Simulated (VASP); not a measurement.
Here is a VASP 6.6.1 calculation.

Contents of INCAR:

```
  PREC = Normal
  ENCUT = 520
  EDIFF = 1E-4
  ISMEAR = 0
  SIGMA = 0.15
  LREAL = Auto
  LASPH = True
  NELM = 60
  ALGO = Fast
  ISIF = 3
  LWAVE = False
  LCHARG = False
  GGA = PE
  IBRION = 2
  NSW = 24
  EDIFFG = -0.08
```

KPOINTS

```
Automatic mesh
0
Gamma
  2 3 3
```

POSCAR

```
Al3InN4
1.0
    6.5491441600      0.0000000000      0.0000000000
    0.0000000000      5.6698609200      0.0000000000
    0.0000000000      0.0000000000      5.2352726500
Al In N
6 2 8
Direct
    0.0000000000      0.1667000000      0.5000000000
    0.2500000000      0.6667000000      0.5000000000
    0.7500000000      0.6667000000      0.5000000000
    0.5000000000      0.8333000000      0.0000000000
    0.7500000000      0.3333000000      0.0000000000
    0.2500000000      0.3333000000      0.0000000000
    0.5000000000      0.1667000000      0.5000000000
    0.0000000000      0.8333000000      0.0000000000
    0.0000000000      0.1667000000      0.8750000000
    0.2500000000      0.6667000000      0.8750000000
    0.7500000000      0.6667000000      0.8750000000
    0.0000000000      0.8333000000      0.3850000000
    0.5000000000      0.8333000000      0.3750000000
    0.7500000000      0.3333000000      0.3750000000
    0.2500000000      0.3333000000      0.3750000000
    0.5000000000      0.1667000000      0.8850000000
```

Potentials or basis: VASP PAW PBE potentials, release 64 (Al, In_d, N).

Command:

```sh
$ cat potpaw_PBE.64/Al/POTCAR potpaw_PBE.64/In_d/POTCAR potpaw_PBE.64/N/POTCAR > POTCAR
$ mpirun -np 1 vasp_std > vasp.out
```

Task: Predict the band gap on the k mesh.

Result: 2.54 eV, direct.

Task: Predict the relaxed volume.

Result: 11.78 Å³/atom.

Step by step:
| step | energy change (eV) | largest force (eV/Å) | pressure (GPa) | volume (Å³) |
| --- | --- | --- | --- | --- |
| 1 | 0.0000 | 3.9439 | -0.04 | 194.40 |
| 2 | -2.5049 | 0.6521 | -4.91 | 194.30 |
| 3 | -2.5062 | 0.6451 | -4.90 | 194.30 |
| 4 | -2.5961 | 0.2614 | 4.50 | 184.10 |
| 5 | -2.6514 | 0.2992 | 0.88 | 187.88 |
| 6 | -2.6513 | 0.3151 | 0.45 | 188.04 |
| 7 | -2.6706 | 0.1709 | -0.01 | 188.72 |
| 8 | -2.6715 | 0.2171 | -0.30 | 188.95 |
| 9 | -2.6802 | 0.1017 | -0.04 | 188.68 |
| 10 | -2.6815 | 0.0797 | 0.02 | 188.55 |

Caveat: the k mesh is coarse (spacing up to 0.48 Å⁻¹), so the values aren't converged; spin-orbit coupling is left out, which moves the levels of the heavy elements; the relaxation stopped at a loose force limit of 0.08 eV/Å, so its end isn't a converged minimum. A hybrid or GW would open this gap; PBE tends to underestimate it.

Cost: the PBE cell relaxation behind this (16 atoms in its input) needed 3.4 min (wall time) on one MPI rank of AMD EPYC 9R45 (Zen 5). The host was shared with other jobs.
